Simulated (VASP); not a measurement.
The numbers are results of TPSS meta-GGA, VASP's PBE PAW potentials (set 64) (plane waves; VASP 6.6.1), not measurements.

VASP ran on this input.

**KPOINTS**
```
Automatic mesh
0
Gamma
6 6 4
0 0 0
```

File POSCAR:
```
PtSe2
1
    1.8798382492    -3.2559756069     0.0000000000
    1.8798382492     3.2559756069    -0.0000000000
   -0.0000000000     0.0000000000     5.4054137076
Pt Se
1 2
Direct
  0.0000000000   0.0000000000   1.0000000000
  0.3333330000   0.6666670000   0.2409791877
  0.6666670000   0.3333330000   0.7590208123
```

**INCAR**
```
! general
SYSTEM  = PtSe2
PREC    = Accurate
ENCUT   = 520
LREAL   = .FALSE.
LASPH   = .TRUE.

! electronic loop
EDIFF   = 1E-6
NELM    = 100
ALGO    = Normal
LMAXMIX = 6
LMIXTAU = .TRUE.

! smearing
ISMEAR  = 0
SIGMA   = 0.05

! functional
METAGGA = TPSS

! ions
IBRION  = 2
NSW     = 60
ISIF    = 3
EDIFFG  = -0.02

! output
LWAVE   = .FALSE.
LCHARG  = .FALSE.
```

POTCAR, in this order: Pt Se (PBE.64 set). Program: vasp_std.

Without a dispersion term in the relaxation, distances and binding between the weakly bound layers, chains or molecules are unreliable, and so is what depends on them. Unless said otherwise, spin-orbit coupling is left out, though it shifts the bands of the heavy elements here.

Predict the energy per atom (σ→0), band gap (on the k-mesh).

```yaml
energy per atom (σ→0): -10.339 eV/atom
band gap (on the k-mesh): 0.06 eV
```

### OSZICAR
```
...
DAV:  10    -0.310160539506E+02   -0.36495E-02   -0.35336E-03   825   0.686E-01    0.984E-02
DAV:  11    -0.310151583099E+02    0.89564E-03   -0.15322E-03   783   0.485E-01    0.683E-02
DAV:  12    -0.310167249982E+02   -0.15667E-02   -0.86867E-04   734   0.362E-01    0.189E-02
DAV:  13    -0.310167850362E+02   -0.60038E-04   -0.95212E-05   909   0.121E-01    0.166E-02
DAV:  14    -0.310168008582E+02   -0.15822E-04   -0.29154E-05   797   0.520E-02    0.525E-03
DAV:  15    -0.310168035677E+02   -0.27095E-05   -0.79343E-06   818   0.295E-02    0.306E-03
DAV:  16    -0.310168042770E+02   -0.70937E-06   -0.54799E-06   797   0.296E-02
   1 F= -.31016804E+02 E0= -.31016528E+02  d E =-.310168E+02
```

The compound is PtSe2 in the 1T layered structure. It was relaxed first, which changed the volume by +8 %. The start is the result of an earlier pass. The gap of 0.06 eV is only that between the points of a coarse 6×6×4 mesh. Bands can overlap between these points, so it doesn't show that the bulk is a semiconductor; bulk PtSe2 is known as a semimetal.
